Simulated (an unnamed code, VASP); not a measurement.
# GeSe (puckered GeSe bilayer, AB): VASP beside the unnamed code

One calculation is typed for both programs; each brings its own data sets. How far apart do they land? The structure shown is the start of the unnamed-code relaxation below; VASP solves that cell, so the two are compared at the walk's first step.

Main program and level: unnamed code; plane waves, with VASP 6.6.1 beside it; PBE with D3(BJ).

### 1. The starting structure

The cell holds 8 atoms: 4 Ge and 4 Se. Its edges and angles: a = 4.260 Å, b = 3.980 Å, c = 47.392 Å, α = 90.0°, β = 90.0°, γ = 90.0°. Vacuum lies along c.

As a file:

```cif
data_structure
_symmetry_space_group_name_H-M 'P 1'
_symmetry_Int_Tables_number 1
_cell_length_a 4.2600
_cell_length_b 3.9800
_cell_length_c 47.3920
_cell_angle_alpha 90.000
_cell_angle_beta 90.000
_cell_angle_gamma 90.000
_cell_volume 803.52
loop_
_atom_site_label
_atom_site_type_symbol
_atom_site_fract_x
_atom_site_fract_y
_atom_site_fract_z
_atom_site_occupancy
Ge1 Ge 0.06000 0.00000 0.41357 1
Ge2 Ge 0.56000 0.50000 0.46835 1
Ge3 Ge 0.06000 0.50000 0.53165 1
Ge4 Ge 0.56000 0.00000 0.58643 1
Se5 Se 0.44000 0.50000 0.41568 1
Se6 Se 0.94000 0.00000 0.46624 1
Se7 Se 0.44000 0.00000 0.53376 1
Se8 Se 0.94000 0.50000 0.58432 1
```

### 2. The unnamed code: relaxation, PBE with D3(BJ)

The unnamed code runs on its default PAW (the set named soft_2) files.

The two programs are compared at the cell with which this relaxation starts, whose forces are those of its first step.

input.yaml

```yaml
crystal:
  lattice:
    - [4.26, 0.0, 0.0]
    - [0.0, 3.98, 0.0]
    - [0.0, 0.0, 47.3920000006]
  atoms:
    - { symbol: Ge, position: [0.06, 0.0, 0.4135719109] }
    - { symbol: Se, position: [0.44, 0.5, 0.4156819716] }
    - { symbol: Se, position: [0.94, 0.0, 0.4662390277] }
    - { symbol: Ge, position: [0.56, 0.5, 0.4683490885] }
    - { symbol: Ge, position: [0.06, 0.5, 0.5316509115] }
    - { symbol: Se, position: [0.44, 0.0, 0.5337609723] }
    - { symbol: Se, position: [0.94, 0.5, 0.5843180284] }
    - { symbol: Ge, position: [0.56, 0.0, 0.5864280891] }
  periodic: [true, true, false]
kpoints:
  mp_grid: { grid: [8, 8, 1] }
hamiltonian:
  xc: pbe
  dispersion: d3bj
scf:
  occupations: { method: fermi_dirac, width: 0.05 }
  convergence: { dr2_threshold: 1.0e-09 }
relax:
  f_tol: 0.004
  max_steps: 90
  cell: {}
output:
  write_potential: true
  write_density: true
  volumetric_format: npy
```

Launch:

```
dft run input.yaml --threads 4 --pin off --max-ram 12288MiB --backend cpu --events-out ev --progress --plain --runs-dir out
```

Numbers of over 12 decimals in the logs are rounded to 6 here.

Log:

```text
Warning: relax.cell: scf.convergence.dr2_threshold = 1e-9 eV is looser than the 2.41729187573e-10 eV advised for a relaxation that steers and ends on the stress (1e-10 eV for each atom of the cell: 8, times the square of relax.cell.stress_2d_tol = 0.05 N/m over 18.2 Å (the atoms' height at the walk's start and 5 Å past either face), 2.748e-2 GPa, over a crystal's default 0.05). What an SCF threshold leaves in a stress goes as its square root, and in the free energy as the threshold itself, and one threshold admits the most on a small cell: [figures from the program's tests cut] Set scf.convergence.dr2_threshold to 2.41729187573e-10 eV or tighter. [rest of the remark cut]
Engine: dft, aarch64-unknown-linux-gnu
Pseudopotentials: kind: paw
Pseudopotential: Ge, paw, valence charge 14, recommended cutoff 420 eV (normal), Ge.paw
Pseudopotential: Se, paw, valence charge 16, recommended cutoff 420 eV (normal), Se.paw
Functional definition: PBE
  parameter kappa = 0.804
  parameter beta = 0.066725
  exchange = pbe_x(kappa = kappa, mu = beta*pi^2/3)
  correlation = pbe_c(beta = beta)
Crystal: 8 atoms, lattice volume = 803.522 Å³
Basis set: ecut = 420 eV, 15757 PW (Γ), exchange–correlation on 60×54×640 points (8 copies of the dense FFT grid, shifted against one another)
Bands: 72, of which v1, the nominal top of the filled ones, is band 60 counted from 1 (59 counted from 0)
Symmetry: 4 space group operations
Space group: Pmc21 (ITA 26), of the structure as read, at distance tolerance 9.3e-5 Å
k-points: 25 of 64 (time reversal used)
Non-local potential: Ge, projectors of the file, l = 0: 2, l = 1: 2, l = 2: 3, l = 3: 1
Non-local potential: Se, projectors of the file, l = 0: 2, l = 1: 2, l = 2: 3, l = 3: 1
PAW form: soft (Blöchl's): semilocal exchange-correlation on the pseudo side does not see the compensation charge
PAW one-centre angular grid: Ge, 590 points (default); XC on 64 Gauss nodes
PAW one-centre angular grid: Se, 590 points (default); XC on 64 Gauss nodes
Initial density: superposition of atomic densities (neutral atoms: chi_scale 0, normalization atom), corrected by the library's trained network
Initial wavefunctions: pseudopotential atomic-orbital guess
Functional: x = pbe(κ = 0.804, μ = 0.219515), c = pbe(β = 0.066725)
SCF iter   1: F=—  HF=-39060.154143 eV  |F-HF|=—  |Δ(HF+E_count)|=         —  Δρ=9.93e-4  dr2=3.06e-2  ethr=1.77e-3  ⟨swp⟩=10.1  Hψ=8078  notcnv=0  defer=20
preconditioner: auto → Resta (q_TF=auto, 1.987 Å⁻¹)  ε∞=1.8  [insulator: Δε(μ)=1.312 eV  Ē_g=9.125 eV  σ=0.050 eV  W_gap=1.00  n_scr=108 (ndim 8)  ℏωp=8.3 eV  f_vac=0.746  D(μ)=0.00/eV (n_scr^D=0)  ε∞_Penn≈1.8  vacuum switching on, ρ_ref=6.0e-3 e/Å³]
SCF iter   2: F=—  HF=-39060.148513 eV  |F-HF|=—  |Δ(HF+E_count)|=   5.63e-3  Δρ=7.24e-4  dr2=4.64e-2  ethr=2.55e-5  ⟨swp⟩=3.8  Hψ=4122  notcnv=0  defer=99
SCF iter   3: F=—  HF=-39060.144162 eV  |F-HF|=—  |Δ(HF+E_count)|=   4.35e-3  Δρ=3.81e-4  dr2=4.96e-3  ethr=2.55e-5  ⟨swp⟩=2.2  Hψ=2130  notcnv=0  defer=99
SCF iter   4: F=—  HF=-39060.144097 eV  |F-HF|=—  |Δ(HF+E_count)|=   6.55e-5  Δρ=1.40e-4  dr2=3.17e-4  ethr=4.13e-6  ⟨swp⟩=2.4  Hψ=1963  notcnv=0  defer=99
SCF iter   5: F=—  HF=-39060.144204 eV  |F-HF|=—  |Δ(HF+E_count)|=   1.07e-4  Δρ=3.35e-5  dr2=1.54e-5  ethr=2.64e-7  ⟨swp⟩=3.0  Hψ=2520  notcnv=0  defer=99
SCF iter   6: F=—  HF=-39060.144197 eV  |F-HF|=—  |Δ(HF+E_count)|=   6.87e-6  Δρ=1.26e-5  dr2=1.13e-6  ethr=1.29e-8  ⟨swp⟩=3.4  Hψ=3207  notcnv=0  defer=99
SCF iter   7: F=—  HF=-39060.144266 eV  |F-HF|=—  |Δ(HF+E_count)|=   6.90e-5  Δρ=3.80e-6  dr2=1.59e-7  ethr=9.38e-10  ⟨swp⟩=3.0  Hψ=3387  notcnv=0  defer=99
SCF iter   8: F=—  HF=-39060.144266 eV  |F-HF|=—  |Δ(HF+E_count)|=   1.58e-7  Δρ=9.10e-7  dr2=6.38e-9  ethr=1.33e-10  ⟨swp⟩=3.0  Hψ=3340  notcnv=0  defer=99
SCF iter   9: F=-39060.144266 eV  HF=-39060.144266 eV  |F-HF|=9.80e-9  |Δ(HF+E_count)|=   1.47e-8  Δρ=3.31e-7  dr2=6.05e-10  ethr=1.00e-12  ⟨swp⟩=11.1  Hψ=11880  notcnv=0
SCF 1 converged in 9 iterations: F = -39060.144266 eV  dr2 = 6.05e-10
  greatest PAW one-centre occupation: 1.000 electrons in one spin orbital (limit 2), on the Se atom at site 2 (counted from 0), in its partial waves of l = 2
[...]
SCF 9 converged in 8 iterations: F = -39060.265989 eV  dr2 = 2.77e-10
relax step   9: F+E_penalty+E_count = -39060.26598881 eV  Δ(F+E_penalty+E_count) = -1.640e-5 eV  max|allowed force component| = 9.209e-4 eV/Å  Δτ_max = 0.0000 Å  P = +0.006 N/m  Ω = 803.742 Å³  fix = [c, alpha, beta]  reactions: c +0.000 N/m  stress off target by 8.05e-3 N/m on what of the cell is left free  SCF on the basis re-selected at this cell (its energy is not comparable with the rows above)  (8 SCF iters)
basis re-selected at this cell: Δ(F+E_penalty+E_count) = -1.640e-5 eV, ΔP = -0.000 N/m vs the last step (what re-selecting the basis moved, of the pressure what is left beyond the Pulay correction that the steps carried, after the strain that the cell walked since its last selection, with what the two solves' SCF thresholds leave and, on support functions, any second-order correction that the steps lacked; it is no m [...]
dispersion: the relaxed geometry stands within reach of a switch of an atom's C6, across which e_disp changes (each atom's share, over what another start of this relaxation can change, by strains that relax.cell.fix and crystal.periodic leave, which move a neighbour at the mean distance by 0.05 Å at the most, and each atom moved with its periodic images by 0.025 Å at the most, and none along a coordinate that relax.c [...]
SCF converged after 8 iterations
an eigenvalue changed by more than its tolerance at an iteration that met the thresholds in force, so the SCF went on 2 times, its first undamped step at iteration 7: the last check found none over its tolerance
Free energy (F): -39060.265989 eV
Harris-Foulkes:  -39060.265989 eV  (|F-HF|=6.04e-10)
Internal energy: -39060.265987 eV  (E = F + TS)
E sigma→0 (E₀):  -39060.265988 eV
Entropy (-TS):   -0.000001 eV (-0.000 meV/atom)
Fermi energy:    -4.051627 eV
--- Per-component energies (eV) ---
  E_band       = -3657.174925
  E_kinetic    = 909.081264
  E_local      = -657445.991703  (includes V_loc(G=0)·N_el)
  E_nonlocal   = -726.478275
  E_hartree    = 327295.932095
  E_xc         = -716.823209
  E_vxc        = -646.965768  (∫ρ·V_xc dr)
  E_paw        = -15704.408720  (= ΣΔE_a)
  E_vpaw       = -338.685276  (= ΣTr[D̂ρ^β])
  E_aug_tail   = -0.001209  (compensation charges beyond the density's cutoff)
  E_ewald      = 307330.771591
  E_disp       = -2.347822  (pairwise vdW)
  E_smearing   = -0.000001  (= −TS)
  E_closure    = 0.000000  (closes the sum)
  Σ components = -39060.265989   (vs F -39060.265989, Δ=0.00e0)
--- Forces (eV/Å), atoms counted from 1 ---
  atom   1  Ge    -0.00031615    -0.00000000    -0.00087737
  atom   2  Se     0.00072912     0.00000000     0.00013435
  atom   3  Se     0.00050797     0.00000000     0.00030481
  atom   4  Ge    -0.00092094    -0.00000000     0.00037751
  atom   5  Ge    -0.00092094    -0.00000000    -0.00037751
  atom   6  Se     0.00050797     0.00000000    -0.00030481
  atom   7  Se     0.00072912     0.00000000    -0.00013435
  atom   8  Ge    -0.00031615    -0.00000000     0.00087737
  max |Σ_I F_I| component: 1.02e-8 eV/Å
--- 2D stress c σ (N/m, compression-positive) ---
        0.008050      -0.000000       0.000000
       -0.000000       0.003070       0.000000
        0.000000       0.000000       0.000000
  P = ½ c Tr σ = 0.0056 N/m
--- Band table (eV; the first three rows and the last of 25) ---
  k-point 0: bands = [... 56 lower, -6.4137, -6.2323, -5.2105, -5.1198, -3.3822, -2.0672, -1.8745, -1.8301, ... 8 higher]
  k-point 1: bands = [... 56 lower, -6.1351, -6.0624, -5.2066, -5.1432, -3.3698, -1.9883, -1.6605, -1.4253, ... 8 higher]
  k-point 2: bands = [... 56 lower, -5.8108, -5.7223, -5.3344, -5.2867, -3.2317, -2.7721, -2.5588, -2.0028, ... 8 higher]
  k-point 24: bands = [... 56 lower, -6.3198, -6.3198, -6.3095, -6.3095, -1.6252, -1.6252, -1.4650, -1.4650, ... 8 higher]
  the weakly bound empty levels are not read free of the cell's end (no_gap_told)
--- Relaxed structure (8 steps of the walk, 8 accepted, 1 SCFs on fresh bases) ---
  F+E_penalty+E_count = -39060.26598881 eV   max|allowed force component| = 9.209e-4 eV/Å   (the final SCF, on the basis selected at the relaxed cell)
  cell:  # Å, volume = 803.7421 Å³
    - [4.315874, 0.0, 0.0]
    - [0.0, 3.929551, 0.0]
    - [0.0, 0.0, 47.3920000006]
  atoms:
    - { symbol: Ge, position: [0.045945, 0, 0.414846] }
    - { symbol: Se, position: [0.452434, 0.500000, 0.415204] }
    - { symbol: Se, position: [0.953618, 0, 0.467677] }
    - { symbol: Ge, position: [0.548002, 0.500000, 0.468514] }
    - { symbol: Ge, position: [0.048002, 0.500000, 0.531486] }
    - { symbol: Se, position: [0.453618, 0, 0.532323] }
    - { symbol: Se, position: [0.952434, 0.500000, 0.584796] }
    - { symbol: Ge, position: [0.545945, 0, 0.585154] }
```

It took 5.9 min on 4 threads of Arm Neoverse V1, shared host; peak memory 2 GiB.

Reading the cycles: dr2 is the Hartree energy of the density residual (eV), the measure of convergence; HF is the Harris–Foulkes estimate of the energy, which meets the free energy F at convergence.

### 3. VASP: single point, PBE with D3(BJ), start cell

The same cell, functional, mesh and smearing now go to VASP, with its own data sets.

Lines of VASP's logs that name or quote its potential files are left out.

INCAR

```
SYSTEM = GeSe
PREC = Accurate
ENCUT = 410
EDIFF = 1E-06
NELM = 120
ISMEAR = -1
SIGMA = 0.05
LREAL = .FALSE.
ALGO = Normal
GGA = PE
IVDW = 12
NBANDS = 49
LORBIT = 11
LWAVE = .FALSE.
LCHARG = .FALSE.
ISIF = 2
LDIPOL = .TRUE.
IDIPOL = 3
DIPOL = 0.5 0.5 0.5
LVHAR = .TRUE.
LASPH = .TRUE.
GGA_COMPAT = .FALSE.
EFERMI = MIDGAP
NELMDL = -8
KPAR = 2
```

POSCAR

```
GeSe
1.0
    4.2600000000      0.0000000000      0.0000000000
    0.0000000000      3.9800000000      0.0000000000
    0.0000000000      0.0000000000     47.3920000000
Ge Se
4 4
Direct
    0.0600000000      0.0000000000      0.4135719109
    0.5600000000      0.5000000000      0.4683490885
    0.0600000000      0.5000000000      0.5316509115
    0.5600000000      0.0000000000      0.5864280891
    0.4400000000      0.5000000000      0.4156819716
    0.9400000000      0.0000000000      0.4662390277
    0.4400000000      0.0000000000      0.5337609723
    0.9400000000      0.5000000000      0.5843180284
```

KPOINTS

```
Automatic mesh
0
Gamma
8 8 1
0 0 0
```

PAW data sets: Ge_d and Se (PBE family, release 64).

Launch:

```
mpirun -np 2 vasp_std
```

Log:

```text
[banner, memory and clock lines left out]
running    2 mpi-ranks, on    1 nodes
 distrk:  each k-point on    1 cores,    2 groups
 distr:  one band on    1 cores,    1 groups

 POSCAR found type information on POSCAR GeSe
 POSCAR found :  2 types and       8 ions
 LDA part: xc-table for (Slater+PW92), standard interpolation
 POSCAR, INCAR and KPOINTS ok, starting setup
 FFT: planning ... GRIDC
 FFT: planning ... GRID_SOFT
 FFT: planning ... GRID
 WAVECAR not read
 entering main loop
       N       E                     dE             d eps       ncg     rms          rms(c)
DAV:   1     0.638187659034E+03    0.63819E+03   -0.32294E+04  2922   0.151E+03
DAV:   2     0.708714544774E+02   -0.56732E+03   -0.55050E+03  3300   0.331E+02
DAV:   3    -0.277599797234E+02   -0.98631E+02   -0.96356E+02  3441   0.154E+02
DAV:   4    -0.337677508019E+02   -0.60078E+01   -0.59026E+01  2822   0.427E+01
DAV:   5    -0.340375392981E+02   -0.26979E+00   -0.26889E+00  3672   0.901E+00
DAV:   6    -0.340434633403E+02   -0.59240E-02   -0.59212E-02  3420   0.110E+00
DAV:   7    -0.340436907459E+02   -0.22741E-03   -0.22737E-03  3723   0.195E-01
DAV:   8    -0.340436974728E+02   -0.67269E-05   -0.67265E-05  3380   0.320E-02    0.692E+00
DAV:   9    -0.336438518468E+02    0.39985E+00   -0.71227E-01  3298   0.428E+00    0.438E+00
DAV:  10    -0.336187826615E+02    0.25069E-01   -0.35161E-01  3347   0.269E+00    0.786E-01
DAV:  11    -0.336083342930E+02    0.10448E-01   -0.40491E-02  3171   0.139E+00    0.250E-01
DAV:  12    -0.336070311885E+02    0.13031E-02   -0.66725E-03  2858   0.453E-01    0.956E-02
DAV:  13    -0.336067186834E+02    0.31251E-03   -0.54518E-04  3148   0.180E-01    0.522E-02
DAV:  14    -0.336062227180E+02    0.49597E-03   -0.47298E-04  2896   0.189E-01    0.195E-02
[...]
DAV:  20    -0.336069518499E+02   -0.58877E-04   -0.10423E-06  1997   0.577E-03    0.155E-03
DAV:  21    -0.336070012563E+02   -0.49406E-04   -0.20026E-06  2021   0.356E-03    0.720E-04
DAV:  22    -0.336070207894E+02   -0.19533E-04   -0.39343E-07  1778   0.206E-03    0.460E-04
DAV:  23    -0.336070371195E+02   -0.16330E-04   -0.63772E-07  1856   0.183E-03    0.240E-04
DAV:  24    -0.336070427078E+02   -0.55883E-05   -0.17573E-07  1762   0.137E-03    0.160E-04
DAV:  25    -0.336070457671E+02   -0.30593E-05   -0.73363E-08  1723   0.885E-04    0.877E-05
DAV:  26    -0.336070476551E+02   -0.18880E-05   -0.67203E-08  1679   0.881E-04    0.674E-05
DAV:  27    -0.336070483175E+02   -0.66238E-06   -0.19310E-08  1666   0.630E-04
   1 F= -.35949338E+02 E0= -.35949338E+02  d E =-.373600E-06
```

(Part 1 of 2 ends here.)

[Lines on the potential files, build, host, timing and source positions are cut from VASP's logs without a mark.]

[Logs are printed without paths, hosts, clocks, repeated set-up lines and the standing remarks that a program may print on its own settings, such as how far it seeks lower states.]

[Hosts, paths, dates, database ids (printed as entryN), source tags and the programs' standing remarks are cut or masked in the printed files.]

[VASP runs that did not converge can be left out without a line of their own.]
